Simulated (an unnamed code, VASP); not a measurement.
## SnGe in two plane-wave programs

Wanted: the spread between two codes on one cell, functional and k mesh. The cell is generated by rule, not measured, and may not be a known phase. The cell is taken from a series of runs on this material, whose earlier steps may have relaxed or scaled it; both programs get it as it stands.

Calculated with the unnamed code; plane waves, with VASP 6.6.1 beside it; zone-centre phonons at PBEsol.

The structure was built from a prototype and need not be the compound's stable phase.

**1. The starting structure**

Symmetry: Cmcm, No. 63, orthorhombic system. The conventional cell has a = 5.648 Å, b = 6.089 Å, c = 5.253 Å, α = 90.00°, β = 90.00°, γ = 90.00°. Sn has 5 Ge at 2.83 to 3.01 Å and 2 Sn at 3.15 Å nearest. Nearest to Ge lie 5 Sn at 2.83 to 3.01 Å and 2 Ge at 2.97 Å. Farther neighbours are not listed.

**2. The unnamed code: zone-centre phonons, PBEsol**

The unnamed code runs on its default PAW (the set named soft_2) files.

Second derivatives magnify differences that forces hide, and they need a tight electronic threshold.

input.yaml reads:

```yaml
crystal:
  lattice:
    - [2.8240536188, -3.044376582, 0.0]
    - [2.8240536188, 3.044376582, 0.0]
    - [0.0, 0.0, 5.2533607294]
  atoms:
    - { symbol: Sn, position: [0.1434208462, 0.8565791538, 0.25] }
    - { symbol: Sn, position: [0.8565791538, 0.1434208462, 0.75] }
    - { symbol: Ge, position: [0.3864039236, 0.6135960764, 0.75] }
    - { symbol: Ge, position: [0.6135960764, 0.3864039236, 0.25] }
kpoints:
  mp_grid: { grid: [10, 10, 8] }
hamiltonian:
  xc: pbesol
scf:
  occupations: { method: methfessel_paxton, width: 0.15 }
output:
  eigenvalues: true
phonons:
  method: dfpt
```

On the command line:

```bash
dft run input.yaml --threads 4 --pin off --max-ram 7168MiB --backend cpu --events-out ev --progress --plain --runs-dir out
```

Numbers of over 12 decimals in the logs are rounded to 6 here.

Output:

```text
zone centre: on kpoints.mp_grid the ground state, and the responses unless they are solved on pairs of k-points, stand on 155 of the mesh's 800 k-points, reduced under 4 symmetry operations, with k and −k counted as one. Each operation leaves every solved displacement unchanged or reverses it
Engine: dft, aarch64-unknown-linux-gnu
Pseudopotentials: kind: paw
Pseudopotential: Sn, paw, valence charge 14, recommended cutoff 420 eV (normal), Sn.paw
Pseudopotential: Ge, paw, valence charge 14, recommended cutoff 420 eV (normal), Ge.paw
Functional definition: PBEsol
  exchange = pbesol_x
  correlation = pbesol_c
Crystal: 4 atoms, lattice volume = 90.331 Å³
Basis set: ecut = 420 eV, 1747 PW (Γ), exchange–correlation on 60×60×72 points (8 copies of the dense FFT grid, shifted against one another)
Bands: 34, of which v1, the nominal top of the filled ones, is band 28 counted from 1 (27 counted from 0)
Symmetry: 8 space group operations
k-points: 155 of 800 (irreducible under 4 space group operations, time reversal used)
Non-local potential: Sn, projectors of the file, l = 0: 2, l = 1: 2, l = 2: 2, l = 3: 2
Non-local potential: Ge, projectors of the file, l = 0: 2, l = 1: 2, l = 2: 3, l = 3: 1
PAW form: soft (Blöchl's): semilocal exchange-correlation on the pseudo side does not see the compensation charge
PAW frozen core: Sn, regenerated for the run's functional, and the local potential with it (the file was generated under x = pbe(κ = 0.804, μ = 0.219515), c = pbe(β = 0.066725))
PAW frozen core: Ge, regenerated for the run's functional, and the local potential with it (the file was generated under x = pbe(κ = 0.804, μ = 0.219515), c = pbe(β = 0.066725))
PAW one-centre angular grid: Sn, 590 points (default); XC on 64 Gauss nodes
PAW one-centre angular grid: Ge, 590 points (default); XC on 64 Gauss nodes
Initial density: superposition of atomic densities (neutral atoms: chi_scale 0, normalization atom), corrected by the library's trained network
Initial wavefunctions: pseudopotential atomic-orbital guess
Functional: x = pbesol(κ = 0.804, μ = 0.123457), c = pbesol(β = 0.046)
SCF iter   1: F=—  HF=-20406.131888 eV  |F-HF|=—  |Δ(HF+E_count)|=         —  Δρ=2.68e-3  dr2=4.95e-3  ethr=1.77e-3  ⟨swp⟩=6.4  Hψ=21257  notcnv=0
preconditioner: auto → Kerker (q_TF=auto, 2.519 Å⁻¹)  [metal: Δε(μ)=0.015 eV  Ē_g=20.885 eV  σ=0.150 eV  W_gap=0.08  n_scr=24 (ndim 8)  ℏωp=29.2 eV  f_vac=0.000  D(μ)=1.50/eV (n_scr^D=6)]
SCF iter   2: F=—  HF=-20406.127199 eV  |F-HF|=—  |Δ(HF+E_count)|=   4.69e-3  S|Δr|=    0.00e0  Δρ=1.65e-3  dr2=1.98e-3  ethr=8.84e-6  ⟨swp⟩=2.9  Hψ=11065  notcnv=0
SCF iter   3: F=—  HF=-20406.126649 eV  |F-HF|=—  |Δ(HF+E_count)|=   5.50e-4  S|Δr|=    0.00e0  Δρ=4.89e-4  dr2=2.24e-4  ethr=3.53e-6  ⟨swp⟩=2.0  Hψ=7874  notcnv=0
SCF iter   4: F=—  HF=-20406.126548 eV  |F-HF|=—  |Δ(HF+E_count)|=   1.01e-4  S|Δr|=    0.00e0  Δρ=2.11e-4  dr2=5.00e-5  ethr=3.99e-7  ⟨swp⟩=2.0  Hψ=9434  notcnv=0
SCF iter   5: F=—  HF=-20406.126544 eV  |F-HF|=—  |Δ(HF+E_count)|=   3.99e-6  S|Δr|=    0.00e0  Δρ=9.78e-5  dr2=7.27e-6  ethr=8.93e-8  ⟨swp⟩=2.0  Hψ=9455  notcnv=0
SCF iter   6: F=—  HF=-20406.126538 eV  |F-HF|=—  |Δ(HF+E_count)|=   6.48e-6  S|Δr|=    0.00e0  Δρ=5.51e-5  dr2=1.46e-6  ethr=1.30e-8  ⟨swp⟩=2.0  Hψ=9455  notcnv=0
SCF iter   7: F=—  HF=-20406.126538 eV  |F-HF|=—  |Δ(HF+E_count)|=   2.46e-7  S|Δr|=    0.00e0  Δρ=1.11e-5  dr2=7.48e-8  ethr=2.61e-9  ⟨swp⟩=2.0  Hψ=8345  notcnv=0
SCF iter   8: F=—  HF=-20406.126538 eV  |F-HF|=—  |Δ(HF+E_count)|=   3.55e-8  S|Δr|=    0.00e0  Δρ=4.38e-6  dr2=1.40e-8  ethr=1.33e-10  ⟨swp⟩=2.0  Hψ=9440  notcnv=0
SCF iter   9: F=—  HF=-20406.126538 eV  |F-HF|=—  |Δ(HF+E_count)|=   5.37e-9  S|Δr|=    0.00e0  Δρ=2.38e-6  dr2=3.68e-9  ethr=2.50e-11  ⟨swp⟩=2.0  Hψ=6667  notcnv=0
SCF iter  10: F=—  HF=-20406.126538 eV  |F-HF|=—  |Δ(HF+E_count)|=   2.20e-9  S|Δr|=    0.00e0  Δρ=2.95e-7  dr2=5.22e-11  ethr=6.58e-12  ⟨swp⟩=2.0  Hψ=7898  notcnv=0
SCF iter  11: F=-20406.126538 eV  HF=-20406.126538 eV  |F-HF|=0.00e0  |Δ(HF+E_count)|=  3.64e-11  S|Δr|=    0.00e0  Δρ=2.16e-8  dr2=4.55e-13  ethr=1.00e-12  ⟨swp⟩=9.2  Hψ=26457  notcnv=0
SCF 1 converged in 11 iterations: F = -20406.126538 eV  dr2 = 4.55e-13
  greatest PAW one-centre occupation: 0.998 electrons in one spin orbital (limit 2), on the Ge atom at site 3 (counted from 0), in its partial waves of l = 2
DFPT response loops at Γ: preconditioner auto → Kerker (q_TF=auto, 2.519 Å⁻¹) (partly filled bands, converged f_vac=0.000); β = 1.00, the filter's whole step (`scf.mixing.beta` (0.50) is not read by the response loops under this deck's `scf.mixing.preconditioner`; to damp them name `kerker` or `kerker_dos`, under which they read `scf.mixing.beta`, and type it under 1.00, their step now; both keys bind the ground state too); Broyden in place of MSR1
SCF converged after 11 iterations
Stability not checked: this state was not tested for a lower state beside it, because cold or Methfessel-Paxton smearing, or corrected tetrahedra, fill the levels in a way that the test cannot read (fill_not_monotonic; see scf.lower_state_search)
Free energy (F): -20406.126538 eV
Harris-Foulkes:  -20406.126538 eV  (|F-HF|=0.00e0)
Internal energy: -20406.127736 eV  (E = F + TS)
E sigma→0 (E₀):  -20406.126838 eV
Entropy (-TS):   0.001197 eV (0.299 meV/atom)
Fermi energy:    10.913102 eV
--- Per-component energies (eV) ---
  E_band       = -385.194503
  E_kinetic    = 596.476998
  E_local      = -6062.134717  (includes V_loc(G=0)·N_el)
  E_nonlocal   = 774.012036
  E_hartree    = 2978.319044
  E_xc         = -909.375194
  E_vxc        = -324.349382  (∫ρ·V_xc dr)
  E_paw        = -12082.962021  (= ΣΔE_a)
  E_vpaw       = -1325.838201  (= ΣTr[D̂ρ^β])
  E_aug_tail   = 0.000620  (compensation charges beyond the density's cutoff)
  E_ewald      = -5702.870055
  E_core_change = 2.405552  (= ΣΔE_core)
  E_smearing   = 0.001197  (= −TS)
  E_closure    = 0.000000  (closes the sum)
  Σ components = -20406.126538   (vs F -20406.126538, Δ=0.00e0)
--- Band table (eV; the first three rows and the last of 155) ---
  k-point 0: bands = [... 24 lower, 6.5009, 8.8993, 9.0174, 11.5831, 11.7017, 13.0233, 13.3026, 14.7676, ... 2 higher]
  k-point 1: bands = [... 24 lower, 6.6796, 8.9276, 9.0379, 10.8592, 10.9989, 13.8191, 14.1386, 14.9270, ... 2 higher]
  k-point 2: bands = [... 24 lower, 7.9978, 9.0006, 9.0875, 9.8498, 9.9942, 14.6963, 14.7147, 14.7342, ... 2 higher]
  k-point 154: bands = [... 24 lower, 5.9144, 5.9144, 6.8215, 6.8215, 14.0448, 14.0448, 15.4383, 15.4383, ... 2 higher]
--- Phonons (Γ-DFPT): 6 representative perturbations + reference, on 155 of 800 k-points (Σ response iterations 18) ---
  k mesh reduced under 4 symmetry operations, with k and −k counted as one. Each operation leaves every solved displacement unchanged or reverses it
  ASR residual: 3.055e-5 → 0.000e0 eV/Å²; symmetrization residual: 2.150e-5 eV/Å²
  ASR residual per site (eV/Å²): 3.05e-5 3.05e-5 1.54e-5 1.54e-5
  Γ frequencies (cm⁻¹): 0.00 0.00 0.00 38.11 41.04 78.56 94.60 112.10 118.58 125.05 161.63 168.08
  non-analytic LO–TO correction: not included (Born effective charges unavailable; polar crystals: no LO–TO splitting at Γ)
```

The job ended after 2.6 min (4 threads of Arm Neoverse N1, shared host; peak memory 1.8 GiB).

The column dr2 measures how far the density is from self-consistency, as an energy; F and HF (Harris–Foulkes) agree once it is small.

(Continued in part 2 of 3.)

[Lines on the potential files, build, host, timing and source positions are cut from VASP's logs without a mark.]

[Logs are printed without paths, hosts, clocks, repeated set-up lines and the standing remarks that a program may print on its own settings, such as how far it seeks lower states.]

[Hosts, paths, dates, database ids (printed as entryN), source tags and the programs' standing remarks are cut or masked in the printed files.]
